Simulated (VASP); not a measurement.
# Al3Si5C5N3 (P1) in VASP: single point with PBEsol

Aim: the single point of Al3Si5C5N3 with PBEsol.

Program: VASP 6.6.1. These are calculated values, not measurements. Logs are shortened: lines on timing, memory, paths and dates and some standing lists are left out, and cuts for length are marked.

## (1) The cell of the first run

The typed cell holds 96 atoms: a = 9.287 Å, b = 10.759 Å, c = 10.052 Å, α = 90.00°, β = 90.00°, γ = 90.00°.

## (2) Single point, PBEsol

INCAR reads:

```
ALGO = Normal
EDIFF = 1E-6
ENCUT = 600
GGA = PS
GGA_COMPAT = F
ISIF = 2
ISMEAR = -1
ISYM = 0
LASPH = T
LCHARG = T
LELF = T
LREAL = Auto
LVHAR = T
LWAVE = F
NBANDS = 246
NELM = 120
PREC = Accurate
SIGMA = 0.05
```

KPOINTS reads:

```
Automatic mesh
0
Gamma
  1 1 1
  0.25 0.25 0.25
```

POSCAR reads:

```
Al3Si5C5N3
1.0
    9.2865468684      0.0000000000      0.0000000000
    0.0000000000     10.7594484205      0.0000000000
    0.0000000000      0.0000000000     10.0520142001
Si Al N C
30 18 18 30
Direct
    0.1671050000      0.0800360000      0.2492220000
    0.1622360000      0.0875540000      0.7452090000
    0.9984530000      0.3334540000      0.7499080000
    0.3309500000      0.3340460000      0.2499500000
    0.1680290000      0.5858190000      0.2519120000
    0.9977230000      0.8332720000      0.7462640000
    0.8323070000      0.0783570000      0.2425950000
    0.8331390000      0.0844010000      0.7474040000
    0.6691730000      0.3314050000      0.7429970000
    0.3349230000      0.8311780000      0.7450760000
    0.8348400000      0.5839230000      0.2500390000
    0.6653440000      0.8347040000      0.2465160000
    0.6675190000      0.8316890000      0.7424920000
    0.9967570000      0.1675240000      0.4978960000
    0.0001640000      0.1675080000      0.9995740000
    0.3311610000      0.1676850000      0.4968700000
    0.1679460000      0.4197560000      0.0060890000
    0.0009490000      0.6706320000      0.5047500000
    0.6670300000      0.1694450000      0.5013030000
    0.6682560000      0.1633880000      0.9992850000
    0.4977800000      0.4167880000      0.0056350000
    0.3311770000      0.6705470000      0.5052250000
    0.1656100000      0.9180850000      0.5028810000
    0.8340300000      0.4200870000      0.0042640000
    0.6662490000      0.6695130000      0.4968540000
    0.6679560000      0.6582910000      0.0073650000
    0.4976610000      0.9173020000      0.4985860000
    0.5013690000      0.9170960000      0.0012160000
    0.8345580000      0.9172020000      0.4974760000
    0.8346120000      0.9150060000      0.9987480000
    0.9979130000      0.3329680000      0.2491070000
    0.4984120000      0.0836900000      0.2514210000
    0.5004890000      0.0832790000      0.7414440000
    0.3312120000      0.3361990000      0.7489020000
    0.1640900000      0.5795860000      0.7477520000
    0.0039740000      0.8321590000      0.2506500000
    0.6674090000      0.3337740000      0.2492580000
    0.4950870000      0.5855170000      0.2515660000
    0.5030020000      0.5806130000      0.7481550000
    0.3307650000      0.8364890000      0.2494820000
    0.8336840000      0.5821020000      0.7450650000
    0.3314020000      0.1713140000      0.0042400000
    0.1618450000      0.4140960000      0.5005310000
    0.9978060000      0.6608050000      0.0001250000
    0.5025870000      0.4141950000      0.5024090000
    0.3339850000      0.6643790000      0.0014760000
    0.1668850000      0.9208630000      0.9940180000
    0.8322000000      0.4116350000      0.4998700000
    0.9960830000      0.1582490000      0.1819670000
    0.3244380000      0.1605680000      0.6864470000
    0.0005130000      0.6602300000      0.1921130000
    0.6776940000      0.1617670000      0.1754530000
    0.6647030000      0.6785800000      0.6812370000
    0.5031890000      0.9093890000      0.6919500000
    0.1612420000      0.0933000000      0.9277930000
    0.0004220000      0.3206380000      0.4368220000
    0.5061380000      0.0798030000      0.9392470000
    0.3312530000      0.3259370000      0.4352070000
    0.3354210000      0.3417660000      0.9434680000
    0.1676220000      0.5753940000      0.9424960000
    0.9906070000      0.8359660000      0.9315550000
    0.6599850000      0.3255060000      0.9424170000
    0.4995920000      0.5926300000      0.4494590000
    0.5097250000      0.5786340000      0.9441750000
    0.3474500000      0.8414910000      0.9261280000
    0.6632900000      0.8308900000      0.9288050000
    0.9981430000      0.1647960000      0.6868510000
    0.3219640000      0.1720570000      0.1944060000
    0.1705750000      0.4204990000      0.1905270000
    0.1579980000      0.4085080000      0.6919350000
    0.9988400000      0.6764980000      0.6894750000
    0.6737440000      0.1662460000      0.6907050000
    0.4925650000      0.4113550000      0.1845080000
    0.5076290000      0.4105040000      0.6968090000
    0.3228940000      0.6675240000      0.1897760000
    0.3362850000      0.6732220000      0.6918690000
    0.1641070000      0.9267140000      0.1822560000
    0.1689820000      0.9220220000      0.6985410000
    0.8335060000      0.4241080000      0.1839780000
    0.8334140000      0.4082440000      0.6971980000
    0.6741990000      0.6725110000      0.1882070000
    0.5086120000      0.9152270000      0.1778870000
    0.8277040000      0.9168910000      0.1802780000
    0.8291930000      0.9189710000      0.6902570000
    0.1637300000      0.0856800000      0.4401240000
    0.0009530000      0.3310510000      0.9432910000
    0.4987240000      0.0830100000      0.4538080000
    0.1669930000      0.5893370000      0.4382440000
    0.0005690000      0.8364930000      0.4477660000
    0.8319650000      0.0826910000      0.4312800000
    0.8341410000      0.0814670000      0.9374940000
    0.6648630000      0.3236490000      0.4375810000
    0.3334870000      0.8368130000      0.4519080000
    0.8328060000      0.5907320000      0.4380470000
    0.8211080000      0.5799000000      0.9397550000
    0.6640740000      0.8360230000      0.4391520000
```

Potentials or basis: VASP PAW PBE potentials, release 64 (Si, Al, N, C).

Command:

```sh
$ cat potpaw_PBE.64/Si/POTCAR potpaw_PBE.64/Al/POTCAR potpaw_PBE.64/N/POTCAR potpaw_PBE.64/C/POTCAR > POTCAR
$ mpirun -np 1 vasp_std > vasp.out
```

OUTCAR:

```text
EDIFF = 1E-6
   ENCUT = 600
   GGA = PS
   ISIF = 2
   ISMEAR = -1
   ISYM = 0
   LASPH = T
   LREAL = Auto
   NELM = 120
   PREC = Accurate

 ion  position               nearest neighbor table
   1  0.167  0.080  0.249-  77 1.78  68 1.83  85 1.92  49 1.92  40 3.03  42 3.06  16 3.07  36 3.07
                            32 3.08  47 3.08  23 3.09  15 3.10  14 3.10   7 3.11   4 3.13  31 3.14
   2  0.162  0.088  0.745-  50 1.80  67 1.83  55 1.84  78 1.84  23 3.04  14 3.05   3 3.05   8 3.06
                            16 3.07  47 3.08  15 3.09  34 3.10   6 3.13  33 3.14  42 3.17
   3  0.998  0.333  0.750-  70 1.79  80 1.81  67 1.92  86 1.94   2 3.05  43 3.06   9 3.06  35 3.06
                            48 3.07  15 3.08  41 3.08   8 3.09  34 3.09  14 3.10  24 3.12
   4  0.331  0.334  0.250-  68 1.83  73 1.84  69 1.85  58 1.86  17 3.03  42 3.03  21 3.04  16 3.06
                            43 3.09  31 3.09   5 3.10  38 3.11  32 3.11  45 3.12  37 3.12   1 3.13
   5  0.168  0.586  0.252-  75 1.80  51 1.85  88 1.87  69 1.88  38 3.04  17 3.05  36 3.06  46 3.07
                            44 3.09  40 3.09  11 3.09  22 3.10   4 3.10  43 3.11  18 3.11  31 3.15
   6  0.998  0.833  0.746-  71 1.78  61 1.86  84 1.90  78 1.92  18 2.99  23 3.04  29 3.06  13 3.07
                            30 3.08  47 3.09  41 3.10   8 3.10  10 3.13   2 3.13  35 3.14  44 3.16
   7  0.832  0.078  0.243-  52 1.82  83 1.85  49 1.85  90 1.90  30 3.02  20 3.02  12 3.05  15 3.05
                            36 3.09  29 3.09  32 3.10   1 3.11  14 3.14  31 3.14  37 3.15
   8  0.833  0.084  0.747-  72 1.81  67 1.86  84 1.87  91 1.91  19 3.06   2 3.06   9 3.06  14 3.07
                            20 3.08   3 3.09  33 3.09  29 3.09  15 3.10   6 3.10  30 3.12  13 3.12
   9  0.669  0.331  0.743-  74 1.79  80 1.79  72 1.85  62 2.01  19 2.99  48 3.00  45 3.01   3 3.06
[... 19 lines left out ...]
  19  0.667  0.169  0.501-  92 1.78  87 1.88  72 1.91  90 1.93   9 2.99  33 3.01  48 3.02  45 3.04
                             8 3.06  14 3.06  37 3.09  32 3.10  16 3.12  29 3.13  27 3.14
  20  0.668  0.163  0.999-  52 1.77  62 1.84  57 1.85  91 1.88   7 3.02  28 3.07   8 3.08  15 3.08
                            30 3.09  32 3.11  37 3.11  42 3.13  33 3.14   9 3.15
  21  0.498  0.417  0.006-  73 1.80  59 1.82  64 1.85  62 1.91   4 3.04  26 3.04  37 3.05  42 3.06
                            17 3.06  38 3.07  46 3.07  24 3.12  34 3.13  39 3.13
  22  0.331  0.671  0.505-  63 1.86  93 1.87  76 1.88  88 1.88  10 2.97  35 3.05  18 3.07  27 3.07
                            39 3.07  23 3.08   5 3.10  38 3.11  25 3.11  40 3.13  43 3.18  45 3.18
  23  0.166  0.918  0.503-  89 1.85  93 1.86  85 1.91  78 1.97   6 3.04   2 3.04  10 3.05  18 3.07
                            29 3.07  22 3.08  27 3.08  36 3.09   1 3.09  16 3.10  40 3.10  14 3.11
  24  0.834  0.420  0.004-  79 1.81  95 1.84  86 1.92  62 2.01  26 2.99  44 3.00  11 3.03  31 3.04
                            37 3.05  17 3.10   3 3.12  21 3.12  15 3.13  41 3.13
  25  0.666  0.670  0.497-  63 1.82  53 1.86  94 1.86  96 1.88  13 3.02  38 3.07  11 3.07  12 3.08
                            41 3.09  29 3.09  27 3.09  39 3.10  18 3.11  22 3.11  45 3.14  48 3.17
  26  0.668  0.658  0.007-  95 1.79  64 1.82  81 1.83  66 2.02  24 2.99  11 3.00  38 3.04  21 3.04
                            12 3.06  44 3.06  46 3.10  39 3.14  41 3.16
  27  0.498  0.917  0.499-  93 1.82  87 1.84  96 1.87  54 1.95  33 3.02  10 3.05  13 3.06  32 3.06
                            40 3.07  22 3.07  23 3.08  25 3.09  12 3.10  16 3.11  29 3.13  19 3.14
  28  0.501  0.917  0.001-  82 1.78  65 1.81  57 1.86  66 1.91  12 3.03  20 3.07  40 3.08  32 3.09
                            30 3.09  47 3.11  46 3.13  10 3.14  42 3.16  33 3.16
  29  0.835  0.917  0.497-  89 1.84  96 1.90  90 1.90  84 1.94  13 3.05   6 3.06  18 3.07  23 3.07
                            36 3.08  14 3.09  25 3.09   8 3.09   7 3.09  12 3.10  19 3.13  27 3.13
  30  0.835  0.915  0.999-  61 1.81  83 1.83  91 1.89  66 1.96   7 3.02  12 3.07   6 3.08  47 3.09
                            20 3.09  28 3.09  36 3.11   8 3.12  15 3.12  44 3.13  13 3.14
  31  0.998  0.333  0.249-  56 1.89  79 1.93  69 1.95  49 2.00  24 3.04  17 3.05  37 3.07  14 3.07
                            48 3.07  15 3.08  43 3.08   4 3.09  11 3.10   7 3.14   1 3.14   5 3.15
  32  0.498  0.084  0.251-  82 1.96  68 1.98  52 2.02  87 2.03  16 3.05  27 3.06  42 3.08   1 3.08
                            40 3.08  28 3.09  12 3.10  19 3.10   7 3.10  20 3.11   4 3.11  37 3.12
  33  0.500  0.083  0.741-  72 1.91  50 1.92  54 1.94  57 1.99  19 3.01  27 3.02  16 3.06   8 3.09
                             9 3.10  10 3.12  13 3.12   2 3.14  34 3.14  20 3.14  28 3.16  42 3.22
[... 348 lines left out ...]
   NFREE  =      0    steps in history (QN), initial steepest desc. (CG)
   ISIF   =      2    stress and relaxation
   ISYM   =      0    0-nonsym 1-usesym 2-fastsym
   POTIM  = 0.5000    time-step for ionic-motion
   TEBEG  =    0.0;   TEEND  =   0.0 temperature during run
   PSTRESS=    0.0 pullay stress
   NELECT =     384.0000    total number of electrons
   NUPDOWN=      -1.0000    fix difference up-down
   EMIN   =  10.00;   EMAX   =-10.00  energy-range for DOS
   EFERMI =   0.00;   METHOD = LEGACY
   ISMEAR =    -1;   SIGMA  =   0.05  broadening in eV -4-tet -1-fermi 0-gaus
   EFERMI_NEDOS =   21; number of points for ismear=-14 and -15
   IALGO  =     38    algorithm
   IMIX   =      4    mixing-type and parameters
     AMIX     =   0.40;   BMIX     =  1.00
     AMIX_MAG =   1.60;   BMIX_MAG =  1.00
  volume/ion in A,a.u.               =      10.46        70.60
  Fermi-wavevector in a.u.,A,eV,Ry     =   1.188191  2.245355 19.208664  1.411797
  Thomas-Fermi vector in A             =   2.324326
   LORBIT       =      0    0 simple, 1 ext, 2 COOP (PROOUT), +10 PAW based schemes
   GGA     = PS    functional components
   LHFCALC =     F    Hartree Fock is set to
   AEXX    =    0.0000 exact exchange contribution
   IVDW    =     0    specifies the selected vdW correction
   LEPSILON=     F    determine dielectric tensor
   LRPA    =     F    only Hartree local field effects (RPA)
 non-spin polarized calculation
  energy-cutoff  :      600.00
  volume of cell :     1004.38
 maximum number of plane-waves:     33517
 NGX is ok and might be reduce to    80
   NGX = 37   NGY = 43   NGZ = 41

 number of electron     384.0000008 magnetization

 Free energy of the ion-electron system (eV)
  ---------------------------------------------------
  ext. energy  EPLUGINS =         0.00000000
  ---------------------------------------------------
  free energy    TOTEN  =      -742.81862039 eV

  energy without entropy =     -742.81862039  energy(sigma->0) =     -742.81862039

 E-fermi :   9.1633     XC(G=0): -11.3240

 val. band max:        7.9223853842   @ k =   0.2500  -0.2500  -0.2500
 cond. band min:      10.3548276591   @ k =  -0.2500  -0.2500   0.2500
 fundamental gap:      2.4324422749
 Fermi energy:         9.1633342564

 k-point     1 :       0.2500    0.2500    0.2500
  band No.  band energies     occupation
      1      -9.8499      2.00000
      2      -9.3089      2.00000
      3      -9.0947      2.00000
      4      -8.7720      2.00000
      5      -8.6917      2.00000
      6      -8.5284      2.00000
[... 817 lines left out ...]
    203      11.4533      0.00000
    204      11.5326      0.00000
 [bands above 204 left out]

------------------------ aborting loop because EDIFF is reached ----------------------------------------

  FORCE on cell =-STRESS in cart. coord.  units (eV):
  Direction    XX          YY          ZZ          XY          YZ          ZX
  --------------------------------------------------------------------------------------
  -------------------------------------------------------------------------------------
  Total        0.5868716      0.6637994      0.7269461     -0.1838424     -0.4244528     -1.4550810
  in kB        0.9361734      1.0588882      1.1596193     -0.2932641     -0.6770842     -2.3211349
  external PRESSURE =       1.0515603 kB  Pullay stress =       0.0000000 kB

 VOLUME and BASIS-vectors are now :
 -----------------------------------------------------------------------------
  energy-cutoff  :      600.00
  volume of cell :     1004.38
      direct lattice vectors                 reciprocal lattice vectors
     9.286546868  0.000000000  0.000000000     0.107682653  0.000000000  0.000000000
     0.000000000 10.759448421  0.000000000     0.000000000  0.092941567  0.000000000
     0.000000000  0.000000000 10.052014200     0.000000000  0.000000000  0.099482549

 POSITION                                       TOTAL-FORCE (eV/Angst)
 -----------------------------------------------------------------------------------
      1.55183      0.86114      2.50518         0.002651      0.005974      0.001505
      1.50661      0.94203      7.49085         0.016739      0.014437      0.007235
      9.27218      3.58778      7.53809         0.008010      0.000944      0.003578
      3.07338      3.59415      2.51250         0.017953      0.001929      0.010422
      1.56041      6.30309      2.53222         0.002764     -0.008734      0.004082
      9.26540      8.96555      7.50146         0.012673      0.006992     -0.001599
[... 88 lines left out ...]
      7.62526      6.23940      9.44643         0.012286      0.001216     -0.034694
      6.16695      8.99515      4.41436         0.001805      0.005769     -0.002171
 -----------------------------------------------------------------------------------
    total drift:                               -0.005178      0.016403     -0.020282

  FREE ENERGIE OF THE ION-ELECTRON SYSTEM (eV)
  ---------------------------------------------------
  free  energy   TOTEN  =      -742.8186203859 eV

  energy  without entropy=     -742.8186203858  energy(sigma->0) =     -742.81862039
```

It took 26 min on 1 thread of AMD EPYC 9R45 (Zen 5), shared host; peak memory 1.6 GiB.

Results:

```
Free energy            : -742.8186 eV
Pressure               : 0.1 GPa
Largest force          : 0.056 eV/Å
Band gap on the k mesh : 2.43 eV
```

Forces on the atoms (eV/Å):
```
Si   0.003  0.006  0.002
Si   0.017  0.014  0.007
Si   0.008  0.001  0.004
Si   0.018  0.002  0.010
Si   0.003 -0.009  0.004
Si   0.013  0.007 -0.002
Si   0.020  0.011  0.021
Si   0.004  0.010  0.001
Si   0.007 -0.007  0.000
Si   0.001  0.024 -0.002
Si   0.003  0.000  0.000
Si   0.009  0.000 -0.004
Si   0.012  0.008  0.005
Si  -0.007 -0.009  0.002
Si  -0.004 -0.021 -0.001
Si   0.005 -0.005  0.014
Si  -0.002 -0.014 -0.019
Si  -0.005 -0.002  0.011
Si  -0.003 -0.007  0.013
Si  -0.012 -0.001 -0.009
Si   0.003 -0.006 -0.031
Si   0.002  0.000  0.005
Si   0.005  0.002  0.004
Si   0.001  0.000 -0.017
Si  -0.013  0.011  0.007
Si  -0.006  0.011  0.005
Si  -0.006 -0.003  0.005
Si  -0.003  0.002 -0.017
Si  -0.007  0.000  0.001
Si  -0.012 -0.014 -0.014
Al  -0.008 -0.023 -0.003
Al   0.008  0.006  0.001
Al  -0.013 -0.005  0.009
Al   0.012 -0.010  0.006
Al   0.001 -0.001  0.008
Al  -0.007 -0.007  0.001
Al   0.012 -0.028 -0.003
Al   0.015 -0.011  0.009
Al   0.018 -0.002  0.004
Al   0.007  0.019  0.007
Al  -0.018 -0.005  0.008
Al  -0.001 -0.008 -0.020
Al  -0.001 -0.011 -0.007
Al   0.005  0.013 -0.003
Al  -0.009  0.004  0.007
Al   0.001  0.003 -0.021
Al  -0.001  0.006 -0.022
Al   0.015 -0.003  0.006
N   -0.005  0.021  0.014
N    0.010  0.009  0.008
N   -0.006  0.004  0.005
N   -0.024  0.032  0.040
N   -0.003 -0.042  0.002
N   -0.015  0.015 -0.010
N    0.013 -0.008  0.008
N    0.002  0.023  0.002
N   -0.014  0.000 -0.014
N    0.002  0.033 -0.006
N    0.001 -0.021 -0.022
N   -0.001  0.023 -0.003
N    0.019 -0.010  0.006
N    0.005  0.016 -0.018
N   -0.008 -0.016 -0.019
N   -0.016  0.011 -0.014
N   -0.022 -0.007  0.017
N    0.008 -0.013  0.000
C   -0.009  0.009  0.002
C    0.015 -0.009  0.001
C   -0.007  0.009  0.029
C    0.010  0.013 -0.011
C    0.002 -0.009 -0.010
C   -0.010 -0.001 -0.003
C   -0.001  0.003  0.040
C   -0.012  0.014  0.003
C    0.003  0.020 -0.004
C    0.000 -0.030  0.005
C   -0.003 -0.008  0.000
C   -0.001  0.001  0.001
C    0.004 -0.019  0.014
C   -0.003 -0.001 -0.009
C   -0.018  0.003  0.017
C   -0.030 -0.006  0.043
C    0.003 -0.022  0.022
C   -0.003  0.001  0.005
C   -0.007 -0.004 -0.006
C   -0.001  0.026 -0.012
C    0.006  0.009 -0.018
C   -0.004 -0.030  0.000
C    0.003 -0.008 -0.012
C   -0.003 -0.001  0.003
C    0.011  0.000 -0.018
C   -0.010  0.023 -0.009
C    0.004 -0.005 -0.021
C    0.011 -0.005 -0.003
C    0.012  0.001 -0.035
C    0.002  0.006 -0.002
```

Caveat: the PAW data sets were made with another functional, which shifts forces and pressure a little; a shifted mesh leaves out Γ, where band edges can lie. A k mesh can miss the band edges.
